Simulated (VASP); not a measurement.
Calculation: PBEsol GGA, VASP's PBE PAW potentials (set 64) (plane waves; VASP 6.6.1).

A VASP calculation is set up with these files.

KPOINTS:
```
k-points along high-symmetry lines
15
Line-mode
Reciprocal
  0.000000   0.000000   0.000000 ! GAMMA
  0.500000   0.000000   0.500000 ! X

  0.500000   0.000000   0.500000 ! X
  0.625000   0.250000   0.625000 ! U

  0.375000   0.375000   0.750000 ! K
  0.000000   0.000000   0.000000 ! GAMMA

  0.000000   0.000000   0.000000 ! GAMMA
  0.500000   0.500000   0.500000 ! L

  0.500000   0.500000   0.500000 ! L
  0.500000   0.250000   0.750000 ! W

  0.500000   0.250000   0.750000 ! W
  0.500000   0.000000   0.500000 ! X
```

**INCAR**
```
# general
SYSTEM   =  La
PREC     =  Accurate
ENCUT    =  400   # plane-wave cut-off (eV)
LREAL    =  .False.   # projection in real space or not
LASPH    =  .True.
ICHARG   =  11   # fixed density

# electronic loop
EDIFF    =  1E-7
NELM     =  100   # most electronic steps
ALGO     =  Normal   # blocked Davidson
LMAXMIX  =  6

# smearing
ISMEAR   =  0   # Gaussian
SIGMA    =  0.05

# functional
GGA      =  PS   # PBEsol

# output
LWAVE    =  .False.
LCHARG   =  .False.
LORBIT   =  11
```

**POSCAR**
```
La
1.0
  0.0000000000   2.5753764786   2.5753764786
  2.5753764786   0.0000000000   2.5753764786
  2.5753764786   2.5753764786   0.0000000000
La
1
direct
  0.0000000000   0.0000000000   0.0000000000
```

POTCAR, in this order: La (PBE.64 set). Program: vasp_std. Read from the step before: CHGCAR.

Output of the run:

**OSZICAR**
```
       N       E                     dE             d eps       ncg     rms          rms(c)
DAV:   1     0.910312889223E+02    0.91031E+02   -0.33160E+03  1620   0.128E+03
DAV:   2    -0.100227053933E+01   -0.92034E+02   -0.90615E+02  2356   0.205E+02
DAV:   3    -0.614691501943E+01   -0.51446E+01   -0.48229E+01  2115   0.793E+01
DAV:   4    -0.654688451661E+01   -0.39997E+00   -0.39903E+00  3037   0.209E+01
DAV:   5    -0.656093554601E+01   -0.14051E-01   -0.14034E-01  2861   0.336E+00
DAV:   6    -0.656150241146E+01   -0.56687E-03   -0.56681E-03  2998   0.613E-01
DAV:   7    -0.656152682255E+01   -0.24411E-04   -0.24409E-04  2918   0.115E-01
DAV:   8    -0.656152820823E+01   -0.13857E-05   -0.13866E-05  2968   0.240E-02
DAV:   9    -0.656152827838E+01   -0.70158E-07   -0.70292E-07  2920   0.532E-03
   1 F= -.65615283E+01 E0= -.65610193E+01  d E =-.101798E-02
```

OUTCAR:
```
 val. band max:        8.5646235345   @ k =   0.5000   0.2143   0.7143

 cond. band min:       8.6596435041   @ k =   0.1875   0.1875   0.3750



 k-point     1 :       0.0000    0.0000    0.0000
  band No.  band energies     occupation
      1     -24.1874      2.00000
      2      -6.9292      2.00000
      3      -6.9292      2.00000
      4      -6.9292      2.00000
      5       5.3808      2.00000
      6       9.9373      0.00000
      7      10.0977      0.00000
      8      10.0978      0.00000
      9      10.1307      0.00000

 k-point     2 :       0.0357    0.0000    0.0357
  band No.  band energies     occupation
      1     -24.1830      2.00000
      2      -6.9548      2.00000
      3      -6.9377      2.00000
      4      -6.9377      2.00000
      5       5.4402      2.00000
      6       9.7368      0.00000
      7      10.1143      0.00000
      8      10.1783      0.00000
      9      10.5155      0.00000

 k-point     3 :       0.0714    0.0000    0.0714
  band No.  band energies     occupation
      1     -24.1701      2.00000
      2      -7.0294      2.00000
      3      -6.9628      2.00000
      4      -6.9628      2.00000
      5       5.6137      2.00000
      6       9.4479      0.00000
      7      10.1604      0.00000
      8      10.1613      0.00000
      9      10.5221      0.00000

 k-point     4 :       0.1071    0.0000    0.1071
  band No.  band energies     occupation
      1     -24.1492      2.00000
      2      -7.1464      2.00000
      3      -7.0029      2.00000
      4      -7.0029      2.00000
      5       5.8873      2.00000
      6       9.1384      0.00000
      7      10.2269      0.00000
      8      10.2780      0.00000
      9      10.3494      0.00000

 k-point     5 :       0.1429    0.0000    0.1429
  band No.  band energies     occupation
      1     -24.1212      2.00000
      2      -7.2964      2.00000
      3      -7.0556      2.00000
      4      -7.0556      2.00000
...
```

The density is held fixed in this step, so its total energy and stress have no physical meaning.

The structure was generated: La was put into the fcc type (Fm-3m), which need not be its known phase. It was relaxed first, which changed the volume by -9 %.
